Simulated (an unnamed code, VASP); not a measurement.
## One calculation of ScPb, two programs

INCAR

```
ALGO = Normal
EDIFF = 1E-6
EDIFFG = -0.001
ENCUT = 600
GGA = PE
IBRION = 2
ISIF = 3
ISMEAR = -1
LASPH = T
LCHARG = F
LREAL = F
LWAVE = F
NELM = 100
NSW = 80
PREC = Accurate
SIGMA = 0.15
```

Contents of KPOINTS:

```
k-points
0
Gamma
  15 15 10
```

Contents of POSCAR:

```
ScPb
1.0
    3.4863729240      0.0000000000      0.0000000000
   -1.7431864620      3.0192875192      0.0000000000
    0.0000000000      0.0000000000      4.8589143179
Sc Pb
1 1
Direct
    0.0000000000      0.0000000000      0.5000000000
    0.6666666667      0.3333333333      0.0000000000
```

Input for the unnamed code:

```yaml
crystal:
  lattice:
    - [3.486372924, 0.0, 0.0]
    - [-1.743186462, 3.0192875192, 0.0]
    - [0.0, 0.0, 4.8589143179]
  atoms:
    - { symbol: Sc, position: [0.0, 0.0, 0.5] }
    - { symbol: Pb, position: [0.6666666667, 0.3333333333, 0.0] }
basis:
  ecutwfc: 420
kpoints:
  mp_grid: { grid: [15, 15, 10] }
hamiltonian:
  xc: pbe
scf:
  occupations: { method: fermi_dirac, width: 0.15 }
output:
  forces: true
  stress: true
  eigenvalues: true
relax:
  adjacent_minimum: "off"
  f_tol: 0.001
  max_steps: 60
  cell: { stress_tol: 0.01 }
```

Alike in both runs: task relaxation of cell and atoms; functional PBE; k mesh 15 × 15 × 10; occupations fermi-dirac, width 0.15 eV; no spin polarisation.

|  | VASP | unnamed code |
| --- | --- | --- |
| version | VASP 6.6.1 | unnamed code |
| potentials or method | VASP PAW PBE potentials, release 64 (Sc_sv, Pb_d) | scalar-relativistic, plane waves, PAW |
| plane-wave cutoff (eV) | 600 | 420 |
| valence electrons in the cell | 25 | 25 |

|  | VASP | unnamed code | unnamed code less VASP |
| --- | --- | --- | --- |
| gap on the k mesh at the Fermi level, each at its own relaxed structure (eV) | none | none | - |
| relaxed volume (Å³/atom) | 25.71 | 25.68 | -0.026 |
| relaxed cell length with the largest relative difference (Å) | 4.840 | 4.837 | -0.0035 |

A gap of «none» marks a metal or a gap that the smearing closes.

Spin-orbit coupling is left out, which matters for the levels of Pb.
